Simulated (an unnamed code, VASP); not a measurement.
# Cross-check of Ga64HN64 (start site: H_i (antibonding, by N)) between VASP and the unnamed code

One calculation is typed for both programs; each brings its own data sets. How far apart do they land? The structure shown is the end of the unnamed-code relaxation below.

Program: the unnamed code. Level of theory: plane waves, with VASP 6.6.1 beside it; r2SCAN. Results are calculated unless marked as measured.

### 1. The structure

The cell holds 129 atoms: 64 Ga, 64 N and 1 H. Its edges and angles: a = 12.723 Å, b = 12.723 Å, c = 12.723 Å, α = 60.0°, β = 60.0°, γ = 60.0°. It derives from GaN (GaN (F-43m)). Nearest the centre at fractional (0.596, 0.596, 0.346): H129 at 0.16 Å, N106 at 0.87 Å, Ga43 at 2.03 Å, Ga58 at 2.03 Å, Ga46 at 2.03 Å, N107 at 2.41 Å, N122 at 2.41 Å, N110 at 2.41 Å. The cell carries charge +1.

### 2. The unnamed code: relaxation, r2SCAN

The unnamed code runs on its PAW soft_1 files.

This run makes the geometry at which the two programs are then compared.

Contents of input.yaml:

```yaml
crystal:
  lattice:
    - [0.0, 2.24909695, 2.24909695]
    - [2.24909695, 0.0, 2.24909695]
    - [2.24909695, 2.24909695, 0.0]
  atoms:
    - { symbol: Ga, position: [0.0, 0.0, 0.0] }
    - { symbol: "N", position: [0.25, 0.25, 0.25] }
  supercell: [4, 4, 4]
  defects:
    - { interstitial: { symbol: H, position: [0.595551, 0.595551, 0.345551] } }
total_charge: 1
basis:
  ecutwfc: 500
  xc_grid: 2
hamiltonian:
  xc: r2scan
  pseudopotentials: { kind: paw, paw: { folder: soft_1 } }
kpoints:
  mp_grid: { grid: [1, 1, 1] }
scf:
  occupations: { method: fixed }
  max_iter: 60
output:
  forces: true
  charged_corrections: { epsilon: 6.0, static_epsilon: 10.56 }
relax:
  f_tol: 0.02
  max_steps: 80
  random_displacement: { amplitude: 0.05, seed: 4350 }
checkpoint:
  write: "../qp1.relax.run"
  compress: false
  write_wavefunctions: true
  write_every: 100000
```

On the command line:

```console
$ dft run input.yaml --threads 32 --pin off --max-ram 56524MiB --backend cuda --events-out ev --progress --plain --runs-dir out --max-vram 78GiB
```

Log:

```text
Engine: dft, aarch64-unknown-linux-gnu
[...]
Pseudopotential: Ga, paw, valence charge 13, recommended cutoff 500 eV (meta_gga), soft_1/Ga.paw
Pseudopotential: N, paw, valence charge 5, recommended cutoff 500 eV (meta_gga), soft_1/N.paw
Pseudopotential: H, paw, valence charge 1, recommended cutoff 500 eV (meta_gga), soft_1/H.paw
Functional definition: r2SCAN
[...]
Crystal: 129 atoms, lattice volume = 1456.245 Å³
Basis set: ecut = 500 eV, 37117 PW (Γ), exchange–correlation on 192×192×192 points (8 copies of the dense FFT grid, shifted against one another)
Bands: 705, of which v1, the nominal top of the filled ones, is band 576 counted from 1 (575 counted from 0)
[...]
k-points: 1
[...]
SCF iter   2: F=—  HF=-267303.606429 eV  |F-HF|=—  |Δ(HF+E_count)|=    3.70e1  Δρ=5.33e-2  dr2=2.37e1  dr2_τ=2.40e0  ethr=3.10e-3  ⟨swp⟩=3.0  Hψ=1350  notcnv=0  defer=126
[...]
SCF 1 converged in 9 iterations: F = -267305.651665 eV  dr2 = 6.71e-6
[...]
relax step   1: F+E_penalty+E_count = -267305.65166486 eV  Δ(F+E_penalty+E_count) = +0.000e0 eV  max|allowed force component| = 3.176e0 eV/Å  Δτ_max = 0.0000 Å  (9 SCF iters, dr2 threshold 1.00e-5 eV, [...]
[...]
SCF iter   2: F=—  HF=-267308.835451 eV  |F-HF|=—  |Δ(HF+E_count)|=   6.56e-1  Δρ=6.84e-3  dr2=2.54e-1  dr2_τ=5.09e-3  ethr=8.57e-5  ⟨swp⟩=3.0  Hψ=1354  notcnv=0  defer=126
[...]
SCF iter   6: F=-267308.832577 eV  HF=-267308.832675 eV  |F-HF|=9.78e-5  |Δ(HF+E_count)|=   4.20e-5  Δρ=8.07e-5  dr2=9.87e-5  dr2_τ=7.25e-6  ethr=8.68e-9  ⟨swp⟩=3.0  Hψ=2866  notcnv=0
[...]
relax step   6: F+E_penalty+E_count = -267309.83447418 eV  Δ(F+E_penalty+E_count) = -1.082e-3 eV  max|allowed force component| = 1.198e-2 eV/Å  Δτ_max = 0.0186 Å  (6 SCF iters, accepted)
[...]
SCF 7 converged in 2 iterations: F = -267309.834474 eV  dr2 = 1.34e-8
[...]
SCF converged after 2 iterations
[...]
```

Elapsed: 8.6 s, on 1 × NVIDIA GB200 (shared by up to 2 runs) with 32 threads of Arm Neoverse V2, shared host; peak memory 2 GiB.

In the SCF lines HF is the Harris–Foulkes energy and dr2 the Hartree energy of the density residual, in eV; the loop may stop once dr2 is under the threshold and the program's other checks hold. Hψ counts applications of the Hamiltonian.

### 3. VASP: single point, r2SCAN

The same cell, functional and mesh now go to VASP, with its own data sets.

Lines of VASP's logs that name or quote its potential files are left out.

Contents of INCAR:

```
SYSTEM = Ga64HN64
PREC = Accurate
ENCUT = 580
EDIFF = 1E-06
NELM = 120
ISMEAR = 0
SIGMA = 0.01
LREAL = Auto
ALGO = Normal
METAGGA = R2SCAN
LASPH = .TRUE.
NELECT = 1152
NBANDS = 668
LORBIT = 11
LWAVE = .FALSE.
LCHARG = .FALSE.
ISIF = 2
GGA_COMPAT = .FALSE.
EFERMI = MIDGAP
LMIXTAU = .TRUE.
```

Contents of POSCAR:

```
Ga64HN64
1.0
    0.0000000000      8.9963878000      8.9963878000
    8.9963878000      0.0000000000      8.9963878000
    8.9963878000      8.9963878000      0.0000000000
Ga N H
64 64 1
Direct
    0.0000689000      0.0002170000      0.9995260000
    0.9998790000      0.0000049800      0.2495600000
[... 3 atom lines left out ...]
    0.0023500000      0.2485500000      0.2495500000
[... 2 atom lines left out ...]
    0.0023600000      0.4999400000      0.9981800000
    0.0015200000      0.4999700000      0.2496300000
[... 7 atom lines left out ...]
    0.2484100000      0.0024900000      0.2495700000
[... 8 atom lines left out ...]
    0.2485100000      0.4994600000      0.5011700000
    0.2484400000      0.4999200000      0.7521200000
[... 1 atom line left out ...]
    0.2485400000      0.7515600000      0.2490600000
    0.2488700000      0.7507600000      0.5003900000
[... 2 atom lines left out ...]
    0.4998600000      0.0016300000      0.2496200000
[... 4 atom lines left out ...]
    0.4993500000      0.2486200000      0.5011500000
    0.4998000000      0.2485500000      0.7521000000
[... 1 atom line left out ...]
    0.4979200000      0.4980200000      0.2476600000
    0.4928300000      0.4929400000      0.5139600000
    0.4998800000      0.4999700000      0.7512700000
    0.4993100000      0.7515700000      0.9982900000
    0.4928500000      0.7643200000      0.2426100000
    0.4986300000      0.7507100000      0.5003600000
[... 6 atom lines left out ...]
    0.7514300000      0.2486300000      0.2490600000
    0.7506400000      0.2490000000      0.5003700000
[... 1 atom line left out ...]
    0.7514400000      0.4994400000      0.9982800000
    0.7641800000      0.4929600000      0.2426000000
    0.7506100000      0.4987400000      0.5003500000
[... 1 atom line left out ...]
    0.7506300000      0.7507700000      0.9986300000
    0.7506100000      0.7507200000      0.2483700000
    0.7497600000      0.7499000000      0.4995000000
[... 26 atom lines left out ...]
    0.3139700000      0.5634400000      0.3130600000
    0.3097500000      0.5627900000      0.5639800000
[... 2 atom lines left out ...]
    0.3097500000      0.8143600000      0.3124100000
    0.3119600000      0.8126600000      0.5622900000
[... 6 atom lines left out ...]
    0.5633300000      0.3140700000      0.3130500000
    0.5626700000      0.3098600000      0.5639600000
[... 1 atom line left out ...]
    0.5633100000      0.5634400000      0.0637200000
    0.5675700000      0.5677200000      0.3173300000
    0.5618200000      0.5619300000      0.5623900000
[... 1 atom line left out ...]
    0.5626600000      0.8143700000      0.0595200000
    0.5618300000      0.8127600000      0.3115800000
    0.5622900000      0.8122800000      0.5618800000
[... 6 atom lines left out ...]
    0.8142200000      0.3098700000      0.3124000000
    0.8125600000      0.3120700000      0.5622700000
[... 1 atom line left out ...]
    0.8142300000      0.5627900000      0.0595100000
    0.8126500000      0.5619300000      0.3115700000
    0.8121500000      0.5624300000      0.5618800000
[... 1 atom line left out ...]
    0.8125400000      0.8126600000      0.0617100000
    0.8121600000      0.8122700000      0.3120200000
[... 2 atom lines left out ...]
    0.6005700000      0.6006400000      0.3504000000
```

Contents of KPOINTS:

```
Automatic mesh
0
Gamma
1 1 1
0 0 0
```

The projector-augmented-wave data sets are Ga_d, N and H (PBE family, release 64).

On the command line:

```console
$ export OMP_NUM_THREADS=3
$ mpirun -np 1 vasp_gam
```

Log:

```text
[banner, memory and clock lines left out]
running    1 mpi-ranks, on    1 nodes
[...]
Offloading initialized ...    1 GPUs detected
[...]
|                                                                             |
|               ----> ADVICE to this user running VASP <----                  |
|                                                                             |
|     You enforced a specific xc type in the INCAR file but a different       |
|     [... a line on the potential file left out ...]
|     I HOPE YOU KNOW WHAT YOU ARE DOING!                                     |
|                                                                             |

 LDA part: xc-table for (None), standard interpolation
 POSCAR, INCAR and KPOINTS ok, starting setup
[...]
entering main loop
       N       E                     dE             d eps       ncg     rms          rms(c)
DAV:   1     0.311660769013E+05    0.31166E+05   -0.46583E+05  1440   0.399E+03
DAV:   2     0.661250424885E+04   -0.24554E+05   -0.23637E+05  1336   0.109E+03
DAV:   3    -0.389402172560E+03   -0.70019E+04   -0.66327E+04  1568   0.387E+02
DAV:   4    -0.154180919484E+04   -0.11524E+04   -0.11121E+04  1360   0.155E+02
DAV:   5    -0.171935684720E+04   -0.17755E+03   -0.17516E+03  2248   0.574E+01BRMIX: very serious problems
 the old and the new charge density differ
 old charge density:  1153.00000 new 1151.99998
    0.575E+01
DAV:   6    -0.139337807045E+04    0.32598E+03   -0.35306E+02  2024   0.619E+01    0.184E+01
DAV:   7    -0.140542940096E+04   -0.12051E+02   -0.14980E+02  1560   0.164E+01    0.153E+01
DAV:   8    -0.140660496779E+04   -0.11756E+01   -0.16215E+01  1712   0.219E+01    0.520E+00
DAV:   9    -0.140632556582E+04    0.27940E+00   -0.34421E+00  1648   0.946E+00    0.194E+00
[...]
DAV:  21    -0.140633543377E+04   -0.34787E-05   -0.16095E-05  1376   0.116E-02    0.243E-03
DAV:  22    -0.140633543670E+04   -0.29284E-05   -0.72550E-07   824   0.686E-03    0.163E-03
DAV:  23    -0.140633543720E+04   -0.50526E-06   -0.23522E-07   800   0.296E-03
   1 F= -.14063354E+04 E0= -.14063354E+04  d E =0.000000E+00
```

Parts of OUTCAR (step 3):

```text
  FREE ENERGIE OF THE ION-ELECTRON SYSTEM (eV)
  ---------------------------------------------------
  free  energy   TOTEN  =     -1406.3354372020 eV

  energy  without entropy=    -1406.3354372020  energy(sigma->0) =    -1406.33543720
```

The run ends at a pressure of 0.37 GPa, with forces up to 0.062 eV/Å.

### 4. Differences

Known differences besides the potentials themselves: VASP keeps PBE cores, the unnamed code makes them for the functional; fixed occupations in the unnamed code, narrow Gaussian smearing in VASP; the cutoff is 500 eV in the unnamed code and 580 eV in VASP (PREC = Accurate, projectors in real space). Total energies have different zeros and are not compared.

Compared:

```tsv
quantity	unnamed code	VASP	difference
gap on the k mesh (eV)	2.138	2.129	+0.009
```

The largest component of a force difference here is 46 meV/Å. A gap on the mesh is an upper bound, since the band edges may lie between its points. The cell carries a charge of +1 e against a uniform background, so its pressure also hangs on how the neutralising background is counted, and in a defect's cell a gap may be the spacing between its levels.

### 5. Outcome

```yaml
difference_in_gap_on_the_k_mesh_single_point_r2scan: 0.0092 eV
r_m_s_force_difference_single_point_r2scan: 8.1 meV/Å
```

**Reading.** The r.m.s. force difference is 8.1 meV/Å (single point, r2SCAN), within the 12 meV/Å picked in this series as the mark of a large difference. How closely two codes agree says nothing of how well the functional describes the real material.

[Lines on the potential files, build, host, timing and source positions are cut from VASP's logs without a mark.]

[Logs are printed without paths, hosts, clocks, repeated set-up lines and the standing remarks that a program may print on its own settings, such as how far it seeks lower states.]

[Hosts, paths, dates, database ids (printed as entryN), source tags and the programs' standing remarks are cut or masked in the printed files.]

[VASP runs that did not converge can be left out without a line of their own.]
